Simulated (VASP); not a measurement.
A convergence study with VASP on PtAl₂ (fluorite): one setting is varied, all else stays as given below, so the limit is that of these other settings. Each run relaxes cell and ions from the cell shown.

```xyz
3
Lattice="0.0000 2.9550 2.9550 2.9550 0.0000 2.9550 2.9550 2.9550 0.0000" Properties=species:S:1:pos:R:3 pbc="T T T"
Al     1.4775     1.4775     1.4775
Al     4.4325     4.4325     4.4325
Pt     0.0000     0.0000     0.0000
```

Method: PBE GGA, VASP's PBE PAW potentials (set 64) (plane waves; VASP). The tightest run used: 550 eV cut-off, 13×13×13 Γ-centred mesh, first-order Methfessel-Paxton smearing of 0.10 eV, potentials Al Pt.

Q: The settings run are 2×2×2 mesh; 3×3×3 mesh; 4×4×4 mesh; 5×5×5 mesh; 6×6×6 mesh; 7×7×7 mesh; 9×9×9 mesh; 10×10×10 mesh; 11×11×11 mesh; 12×12×12 mesh; 13×13×13 mesh. From which on does the relaxed volume stay within 0.05 Å³/atom of the tightest run?

A: From 5×5×5 mesh on: it is off by 0.039 there and by no more than 0.05 in any finer run, while 4×4×4 mesh is off by 0.058.
| setting | relaxed volume (Å³/atom) | E (eV/atom) | irreducible k-points | difference judged (Å³/atom) |
|---|---|---|---|---|
| 2×2×2 mesh | 16.964 | -5.4173 | 3 | 0.530 |
| 3×3×3 mesh | 17.429 | -5.4441 | 4 | 0.065 |
| 4×4×4 mesh | 17.552 | -5.4076 | 8 | 0.058 |
| 5×5×5 mesh | 17.533 | -5.3927 | 10 | 0.039 |
| 6×6×6 mesh | 17.490 | -5.4226 | 16 | 0.004 |
| 7×7×7 mesh | 17.508 | -5.4143 | 20 | 0.014 |
| 9×9×9 mesh | 17.486 | -5.4212 | 35 | 0.008 |
| 10×10×10 mesh | 17.499 | -5.4200 | 47 | 0.005 |
| 11×11×11 mesh | 17.504 | -5.4167 | 56 | 0.010 |
| 12×12×12 mesh | 17.497 | -5.4175 | 72 | 0.003 |
| 13×13×13 mesh | 17.494 | -5.4186 | 84 | 0.000 |

The compound is PtAl2 in the fluorite structure.
